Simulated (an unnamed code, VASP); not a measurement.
## Cross-check of GeCl (Cl-GeGe-Cl chair, 1 layer) between VASP and the unnamed code

Wanted: the spread between two codes on one cell, functional and k mesh. Of the first pair: The structure shown is the start of the unnamed-code relaxation below; VASP solves that cell, so the two are compared at the walk's first step.

Main program and level: unnamed code; plane waves, with VASP 6.6.1 beside it; PBE.

## 1. The structure

The cell holds 4 atoms: 2 Cl and 2 Ge. Cell: a = 3.960 Å, b = 3.960 Å, c = 22.240 Å, α = 90.0°, β = 90.0°, γ = 120.0°. Vacuum lies along c.

## 2. The unnamed code: relaxation, PBE

The unnamed code runs on its default PAW (the set named soft_2) files.

The two programs are compared at the cell with which this relaxation starts, whose forces are those of its first step.

input.yaml reads:

```yaml
crystal:
  lattice:
    - [3.96, 0.0, 0.0]
    - [-1.98, 3.429460599, 0.0]
    - [0.0, 0.0, 22.24]
  atoms:
    - { symbol: Cl, position: [0.6666666667, 0.3333333333, 0.3821942446] }
    - { symbol: Ge, position: [0.6666666667, 0.3333333333, 0.4820143885] }
    - { symbol: Ge, position: [0.3333333333, 0.6666666667, 0.5179856115] }
    - { symbol: Cl, position: [0.3333333333, 0.6666666667, 0.6178057554] }
kpoints:
  mp_grid: { grid: [12, 12, 1] }
hamiltonian:
  xc: pbe
scf:
  occupations: { method: fermi_dirac, width: 0.05 }
  convergence: { dr2_threshold: 1.0e-08 }
efield:
  axis: 3
  dipole_correction: true
  ramp_position: 0.97
  ramp_width: 0.04
relax:
  f_tol: 0.01
  cell: { fix: [c, alpha, beta] }
output:
  write_potential: true
  write_density: true
  volumetric_format: npy
```

The run is started by

```
> dft run input.yaml --threads 4 --pin off --max-ram 8192MiB --backend cpu --events-out ev --progress --plain --runs-dir out
```

Numbers of over 12 decimals in the logs are rounded to 6 here.

What it wrote:

```text
Warning: relax.cell: scf.convergence.dr2_threshold = 1e-8 eV is looser than the 4e-10 eV advised for a relaxation that steers and ends on the stress (1e-10 eV for each atom of the cell: 4). What an SCF threshold leaves in a stress goes as its square root, and in the free energy as the threshold itself, and one threshold admits the most on a small cell: [figures from the program's tests cut] Set scf.convergence.dr2_threshold to 4e-10 eV or tighter. The threshold is an SCF's pass mark: one that does not reach it within its budget of iterations ends unconverged, or closes short of it on a stop that the run arms, and scf.convergence.dr2_threshold's page says what that costs each kind of run
Engine: dft, aarch64-unknown-linux-gnu
Pseudopotentials: kind: paw
Pseudopotential: Cl, paw, valence charge 7, recommended cutoff 420 eV (normal), Cl.paw
Pseudopotential: Ge, paw, valence charge 14, recommended cutoff 420 eV (normal), Ge.paw
Functional definition: PBE
  parameter kappa = 0.804
  parameter beta = 0.066725
  exchange = pbe_x(kappa = kappa, mu = beta*pi^2/3)
  correlation = pbe_c(beta = beta)
Crystal: 4 atoms, lattice volume = 302.034 Å³
Basis set: ecut = 420 eV, 5955 PW (Γ), exchange–correlation on 54×54×300 points (8 copies of the dense FFT grid, shifted against one another)
Bands: 26, of which v1, the nominal top of the filled ones, is band 21 counted from 1 (20 counted from 0)
Symmetry: 6 space group operations
k-points: 19 of 144 (time reversal used)
Non-local potential: Cl, projectors of the file, l = 0: 2, l = 1: 2, l = 2: 2
Non-local potential: Ge, projectors of the file, l = 0: 2, l = 1: 2, l = 2: 3, l = 3: 1
PAW form: soft (Blöchl's): semilocal exchange-correlation on the pseudo side does not see the compensation charge
PAW one-centre angular grid: Cl, 110 points (default); XC on 64 Gauss nodes
PAW one-centre angular grid: Ge, 590 points (default); XC on 64 Gauss nodes
Initial density: superposition of atomic densities (neutral atoms: chi_scale 0, normalization atom), corrected by the library's trained network
Initial wavefunctions: pseudopotential atomic-orbital guess
Functional: x = pbe(κ = 0.804, μ = 0.219515), c = pbe(β = 0.066725)
SCF iter   1: F=—  HF=-10750.973597 eV  |F-HF|=—  |Δ(HF+E_count)|=         —  Δρ=1.47e-3  dr2=2.54e-2  ethr=1.77e-3  p=-0.000 e·Å  D=-1.50e-5 V/Å  ΔV_dip=0.00 eV  dr2_dipole=6.68e-10  V_vac-E_F(+/−)=5.76/5.76 eV  ⟨swp⟩=7.4  Hψ=2544  notcnv=0
efield: sawtooth ramp at fractional position 0.9700 (set: `efield.ramp_position`, or a place that a band, a saddle search or an elastic batch's reference lends), width 0.0400; the density the first Hamiltonian is built on has a dipole p = -0.000 e·Å; the dipole correction subtracts the counter field D = -1.50e-5 V/Å, which shifts the + side's vacuum level by +0.00 eV against the − side's; the planar-averaged density in the ramp window peaks in size at 8.7e-6 e/Å³
preconditioner: auto → Resta (q_TF=auto, 1.964 Å⁻¹)  ε∞=2.0  [insulator: Δε(μ)=0.947 eV  Ē_g=10.272 eV  σ=0.050 eV  W_gap=1.00  n_scr=42 (ndim 8)  ℏωp=10.0 eV  f_vac=0.637  D(μ)=0.00/eV (n_scr^D=0)  ε∞_Penn≈2.0  vacuum switching on, ρ_ref=7.7e-3 e/Å³]
SCF iter   2: F=—  HF=-10750.967760 eV  |F-HF|=—  |Δ(HF+E_count)|=   5.84e-3  Δρ=8.58e-4  dr2=2.61e-3  ethr=6.05e-5  p=-0.000 e·Å  D=-1.85e-5 V/Å  ΔV_dip=0.00 eV  dr2_dipole=1.21e-8  V_vac-E_F(+/−)=5.53/5.53 eV  ⟨swp⟩=3.4  Hψ=1131  notcnv=0  defer=10
SCF iter   3: F=—  HF=-10750.967046 eV  |F-HF|=—  |Δ(HF+E_count)|=   7.14e-4  Δρ=2.96e-4  dr2=5.12e-4  ethr=6.20e-6  p=0.000 e·Å  D=9.77e-6 V/Å  ΔV_dip=-0.00 eV  dr2_dipole=5.79e-9  V_vac-E_F(+/−)=5.54/5.54 eV  ⟨swp⟩=2.0  Hψ=883  notcnv=0  defer=10
SCF iter   4: F=—  HF=-10750.967007 eV  |F-HF|=—  |Δ(HF+E_count)|=   3.92e-5  Δρ=1.08e-4  dr2=5.59e-5  ethr=1.22e-6  p=-0.000 e·Å  D=-3.08e-5 V/Å  ΔV_dip=0.00 eV  dr2_dipole=4.22e-8  V_vac-E_F(+/−)=5.50/5.50 eV  ⟨swp⟩=2.0  Hψ=615  notcnv=0  defer=10
SCF iter   5: F=—  HF=-10750.966926 eV  |F-HF|=—  |Δ(HF+E_count)|=   8.14e-5  Δρ=2.38e-5  dr2=3.25e-6  ethr=1.33e-7  p=0.000 e·Å  D=7.70e-5 V/Å  ΔV_dip=-0.00 eV  dr2_dipole=2.75e-7  V_vac-E_F(+/−)=5.49/5.49 eV  ⟨swp⟩=2.0  Hψ=655  notcnv=0  defer=10
SCF iter   6: F=—  HF=-10750.966948 eV  |F-HF|=—  |Δ(HF+E_count)|=   2.28e-5  Δρ=1.29e-5  dr2=1.96e-6  ethr=7.74e-9  p=-0.000 e·Å  D=-1.11e-4 V/Å  ΔV_dip=0.00 eV  dr2_dipole=5.77e-7  V_vac-E_F(+/−)=5.49/5.49 eV  ⟨swp⟩=2.3  Hψ=879  notcnv=0  defer=10
[...]
Initial wavefunctions: pseudopotential atomic-orbital guess (no wavefunctions were taken with the density)
iter 1 solved again at ethr=8.67e-7 eV; its pass at ethr=3.10e-3 eV (dr2=3.64e-4 eV) is discarded
SCF iter   1: F=—  HF=-10751.110753 eV  |F-HF|=—  |Δ(HF+E_count)|=         —  Δρ=1.12e-3  dr2=1.14e-4  ethr=8.67e-7  p=0.000 e·Å  D=1.61e-7 V/Å  ΔV_dip=-0.00 eV  dr2_dipole=8.52e-13  V_vac-E_F(+/−)=6.19/6.19 eV  ⟨swp⟩=3.0  Hψ=3676  notcnv=0
efield: sawtooth ramp at fractional position 0.9700 (set: `efield.ramp_position`, or a place that a band, a saddle search or an elastic batch's reference lends), width 0.0400; the density the first Hamiltonian is built on has a dipole p = 0.000 e·Å; the dipole correction subtracts the counter field D = 1.61e-7 V/Å, which shifts the + side's vacuum level by -0.00 eV against the − side's; the planar-averaged density in the ramp window peaks in size at 7.4e-6 e/Å³
preconditioner: auto → LDOS  [insulator: Δε(μ)=0.919 eV  Ē_g=10.126 eV  σ=0.050 eV  W_gap=0.71  n_scr=54 (ndim 8)  ℏωp=9.4 eV  f_vac=0.653  D(μ)=0.22/eV (n_scr^D=2)  ε∞_Penn≈1.9  β→1.0]
SCF iter   2: F=—  HF=-10751.187300 eV  |F-HF|=—  |Δ(HF+E_count)|=   7.65e-2  Δρ=7.42e-5  dr2=5.81e-5  ethr=2.70e-7  p=-0.000 e·Å  D=-6.18e-7 V/Å  ΔV_dip=0.00 eV  dr2_dipole=1.16e-11  V_vac-E_F(+/−)=6.20/6.20 eV  ⟨swp⟩=3.1  Hψ=1115  notcnv=0
SCF iter   3: F=—  HF=-10751.187144 eV  |F-HF|=—  |Δ(HF+E_count)|=   1.56e-4  Δρ=6.29e-5  dr2=2.28e-5  ethr=1.38e-7  p=0.000 e·Å  D=3.81e-7 V/Å  ΔV_dip=-0.00 eV  dr2_dipole=7.20e-12  V_vac-E_F(+/−)=6.19/6.19 eV  ⟨swp⟩=2.0  Hψ=915  notcnv=0
SCF iter   4: F=—  HF=-10751.187321 eV  |F-HF|=—  |Δ(HF+E_count)|=   1.77e-4  Δρ=1.35e-5  dr2=3.68e-7  ethr=5.44e-8  p=-0.000 e·Å  D=-1.46e-7 V/Å  ΔV_dip=0.00 eV  dr2_dipole=3.34e-13  V_vac-E_F(+/−)=6.19/6.19 eV  ⟨swp⟩=2.0  Hψ=650  notcnv=0
SCF iter   5: F=—  HF=-10751.187189 eV  |F-HF|=—  |Δ(HF+E_count)|=   1.32e-4  Δρ=5.36e-6  dr2=1.76e-7  ethr=8.76e-10  p=0.000 e·Å  D=2.06e-7 V/Å  ΔV_dip=-0.00 eV  dr2_dipole=1.88e-12  V_vac-E_F(+/−)=6.19/6.19 eV  ⟨swp⟩=2.0  Hψ=892  notcnv=0
SCF iter   6: F=-10751.187191 eV  HF=-10751.187190 eV  |F-HF|=2.98e-7  |Δ(HF+E_count)|=   1.75e-6  Δρ=9.93e-7  dr2=2.94e-9  ethr=2.38e-11  p=-0.000 e·Å  D=-1.14e-7 V/Å  ΔV_dip=0.00 eV  dr2_dipole=8.56e-14  V_vac-E_F(+/−)=6.19/6.19 eV  ⟨swp⟩=8.9  Hψ=3693  notcnv=0
SCF 6 converged in 6 iterations: F = -10751.187191 eV  dr2 = 2.94e-9
relax step   6: F+E_penalty+E_count = -10751.18719079 eV  Δ(F+E_penalty+E_count) = -2.802e-3 eV  max|allowed force component| = 1.841e-3 eV/Å  Δτ_max = 0.0000 Å  P = +0.011 GPa  Ω = 342.986 Å³  fix = [c, alpha, beta]  reactions: c -0.004 GPa  stress off target by 1.85e-2 GPa on what of the cell is left free  SCF on the basis re-selected at this cell (its energy is not comparable with the rows above)  (6 SCF iters)
basis re-selected at this cell: Δ(F+E_penalty+E_count) = -2.802e-3 eV, ΔP = +0.016 GPa vs the last step (what re-selecting the basis moved, of the pressure what is left beyond the Pulay correction that the steps carried, after the strain that the cell walked since its last selection, with what the two solves' SCF thresholds leave and, on support functions, any second-order correction that the steps lacked; it is no measure of the basis error at this ecutwfc). The dense FFT grid was sized anew with the basis: this SCF ran on 30×30×150 points, the steps before it on 27×27×150, so part of this shift can come from that change (see relax.cell in the input reference). [rest of the remark cut]
WARN: The output density's exchange-correlation potential varies sharply where the density is thin. Do not read a vacuum level from v_tot or v_xc, or from such a field of the output density. On a cell that repeats whose density bears no net charge and no dipole along the vacuum's axis use v_es (v_loc + v_h of the components); under efield.dipole_correction with no amplitude use v_es + v_field, which holds any externa [...]
SCF converged after 6 iterations
Free energy (F): -10751.187191 eV
Harris-Foulkes:  -10751.187190 eV  (|F-HF|=2.98e-7)
Internal energy: -10751.185211 eV  (E = F + TS)
E sigma→0 (E₀):  -10751.186201 eV
Entropy (-TS):   -0.001979 eV (-0.495 meV/atom)
Fermi energy:    -3.019872 eV
Dipole field:    D = 0.000000 V/Å  (p = 0.000000 e·Å, saw-weighted, corrected)
Work function:   Φ+ = 6.1890 eV   Φ− = 6.1890 eV
Levels:          The Fermi level and band energies are counted from a zero that moves with the ramp; work functions are not
--- Per-component energies (eV) ---
  E_band       = -747.511884
  E_kinetic    = 541.161681
  E_local      = -28304.610235  (includes V_loc(G=0)·N_el)
  E_nonlocal   = 893.421923
  E_hartree    = 13555.065297
  E_xc         = -363.078844
  E_vxc        = -369.997833  (∫ρ·V_xc dr)
  E_paw        = -5357.304184  (= ΣΔE_a)
  E_vpaw       = -617.619537  (= ΣTr[D̂ρ^β])
  E_aug_tail   = 0.000771  (compensation charges beyond the density's cutoff)
  E_efield     = 0.000000  (sawtooth field / dipole correction)
  E_vefield    = -0.000002  (∫n·V_field dr)
  E_ewald      = 8284.158380
  E_smearing   = -0.001979  (= −TS)
  E_closure    = 0.000000  (closes the sum)
  Σ components = -10751.187191   (vs F -10751.187191, Δ=0.00e0)
--- Forces (eV/Å), atoms counted from 1 ---
  atom   1  Cl    -0.00000000     0.00000000     0.00183445
  atom   2  Ge     0.00000000     0.00000000    -0.00070207
  atom   3  Ge     0.00000000    -0.00000000     0.00070873
  atom   4  Cl     0.00000000    -0.00000000    -0.00184139
  max |Σ_I F_I| component: 2.74e-7 eV/Å
--- Stress (GPa, compression-positive) ---
        0.018493       0.000000      -0.000000
        0.000000       0.018493      -0.000000
       -0.000000      -0.000000      -0.004009
  P = ⅓ Tr σ = 0.0110 GPa (0.110 kbar)
--- Band table (eV; the first three rows and the last of 19) ---
  k-point 0: bands = [... 17 lower, -5.2053, -5.2053, -3.1644, -3.0641, -3.0641, -0.9130, 0.6497, 0.6497, ... 1 higher]
  k-point 1: bands = [... 17 lower, -5.2502, -5.2136, -3.9767, -3.1590, -2.1450, -0.8483, 0.6050, 0.8878, ... 1 higher]
  k-point 2: bands = [... 17 lower, -5.3660, -5.2386, -4.5732, -3.3733, -1.4617, -0.6736, 0.8074, 1.5096, ... 1 higher]
  k-point 18: bands = [... 17 lower, -5.7575, -5.4073, -5.4073, -4.6611, 0.6955, 0.6955, 2.3735, 2.3735, ... 1 higher]
--- Relaxed structure (5 steps of the walk, 5 accepted, 1 SCFs on fresh bases) ---
  F+E_penalty+E_count = -10751.18719079 eV   max|allowed force component| = 1.841e-3 eV/Å   (the final SCF, on the basis selected at the relaxed cell)
  cell:  # Å, volume = 342.9857 Å³
    - [4.219931, 0.0, 0]
    - [-2.109965, 3.654567, 0]
    - [0, 0, 22.24]
  atoms:
    - { symbol: Cl, position: [0.666667, 0.333333, 0.386477] }
    - { symbol: Ge, position: [0.666667, 0.333333, 0.484742] }
    - { symbol: Ge, position: [0.333333, 0.666667, 0.515258] }
    - { symbol: Cl, position: [0.333333, 0.666667, 0.613523] }
```

Elapsed: 20 s, on 4 threads of Arm Neoverse V1, shared host; peak memory 0.66 GiB.

## 3. VASP: single point, PBE, start cell, pair 1

The same cell, functional, mesh and smearing now go to VASP, with its own data sets.

Lines of VASP's logs that name or quote its potential files are left out.

INCAR reads:

```
SYSTEM = GeCl
PREC = Accurate
ENCUT = 410
EDIFF = 1E-06
NELM = 120
ISMEAR = -1
SIGMA = 0.05
LREAL = .FALSE.
ALGO = Normal
GGA = PE
NBANDS = 27
LORBIT = 11
LWAVE = .FALSE.
LCHARG = .FALSE.
ISIF = 2
LDIPOL = .TRUE.
IDIPOL = 3
DIPOL = 0.5 0.5 0.5
LVHAR = .TRUE.
LASPH = .TRUE.
GGA_COMPAT = .FALSE.
NELMDL = -8
```

POSCAR reads:

```
GeCl
1.0
    3.9600000000      0.0000000000      0.0000000000
   -1.9800000000      3.4294610000      0.0000000000
    0.0000000000      0.0000000000     22.2400000000
Cl Ge
2 2
Direct
    0.6666667153      0.3333334305      0.3821942446
    0.3333332847      0.6666665695      0.6178057554
    0.6666667153      0.3333334305      0.4820143885
    0.3333332847      0.6666665695      0.5179856115
```

KPOINTS reads:

```
Automatic mesh
0
Gamma
12 12 1
0 0 0
```

PAW data sets: Cl and Ge_d (PBE family, release 64).

The run is started by

```
> mpirun -np 1 vasp_std
```

What it wrote:

```text
[banner, memory and clock lines left out]
running    1 mpi-ranks, on    1 nodes
 distrk:  each k-point on    1 cores,    1 groups
 distr:  one band on    1 cores,    1 groups

 POSCAR found type information on POSCAR ClGe
 POSCAR found :  2 types and       4 ions
 LDA part: xc-table for (Slater+PW92), standard interpolation
 POSCAR, INCAR and KPOINTS ok, starting setup
 FFT: planning ... GRIDC
 FFT: planning ... GRID_SOFT
 FFT: planning ... GRID
 WAVECAR not read
 entering main loop
       N       E                     dE             d eps       ncg     rms          rms(c)
DAV:   1     0.347461441896E+03    0.34746E+03   -0.18291E+04  1196   0.167E+03
DAV:   2     0.419144328223E+02   -0.30555E+03   -0.29911E+03  1268   0.368E+02
DAV:   3    -0.128575327301E+02   -0.54772E+02   -0.53891E+02  1433   0.154E+02
DAV:   4    -0.149598041510E+02   -0.21023E+01   -0.20981E+01  1294   0.386E+01
DAV:   5    -0.150363206306E+02   -0.76516E-01   -0.76509E-01  1580   0.710E+00
DAV:   6    -0.150376376409E+02   -0.13170E-02   -0.13170E-02  1574   0.765E-01
DAV:   7    -0.150376866691E+02   -0.49028E-04   -0.49028E-04  1612   0.129E-01
DAV:   8    -0.150376896653E+02   -0.29962E-05   -0.29960E-05  1574   0.294E-02    0.741E+00
DAV:   9    -0.147455635270E+02    0.29213E+00   -0.41370E-01  1423   0.560E+00    0.497E+00
DAV:  10    -0.147135337590E+02    0.32030E-01   -0.35306E-01  1488   0.388E+00    0.853E-01
DAV:  11    -0.147070734829E+02    0.64603E-02   -0.64489E-02  1427   0.233E+00    0.244E-01
DAV:  12    -0.147076621208E+02   -0.58864E-03   -0.63177E-03  1323   0.522E-01    0.113E-01
DAV:  13    -0.147078963504E+02   -0.23423E-03   -0.58235E-04  1469   0.134E-01    0.581E-02
DAV:  14    -0.147081345959E+02   -0.23825E-03   -0.10301E-04  1154   0.618E-02    0.253E-02
DAV:  15    -0.147082814970E+02   -0.14690E-03   -0.81109E-05  1228   0.540E-02    0.971E-03
DAV:  16    -0.147083379362E+02   -0.56439E-04   -0.95052E-06  1137   0.220E-02    0.435E-03
DAV:  17    -0.147084091708E+02   -0.71235E-04   -0.31139E-06  1078   0.947E-03    0.226E-03
DAV:  18    -0.147084701592E+02   -0.60988E-04   -0.17258E-06  1070   0.534E-03    0.183E-03
DAV:  19    -0.147085096386E+02   -0.39479E-04   -0.36909E-06  1003   0.561E-03    0.225E-03
DAV:  20    -0.147085195178E+02   -0.98793E-05   -0.20815E-07   987   0.271E-03    0.579E-04
DAV:  21    -0.147085280546E+02   -0.85368E-05   -0.24198E-07   939   0.201E-03    0.460E-04
DAV:  22    -0.147085324251E+02   -0.43705E-05   -0.11708E-07   936   0.134E-03    0.327E-04
DAV:  23    -0.147085364862E+02   -0.40611E-05   -0.20624E-07   895   0.138E-03    0.428E-04
DAV:  24    -0.147085368390E+02   -0.35279E-06   -0.16373E-08   877   0.966E-04
   1 F= -.14708537E+02 E0= -.14708536E+02  d E =-.161038E-05
```

(Continued in part 2 of 2.)

[Lines on the potential files, build, host, timing and source positions are cut from VASP's logs without a mark.]

[Logs are printed without paths, hosts, clocks, repeated set-up lines and the standing remarks that a program may print on its own settings, such as how far it seeks lower states.]

[Hosts, paths, dates, database ids (printed as entryN), source tags and the programs' standing remarks are cut or masked in the printed files.]

[VASP runs that did not converge can be left out without a line of their own.]
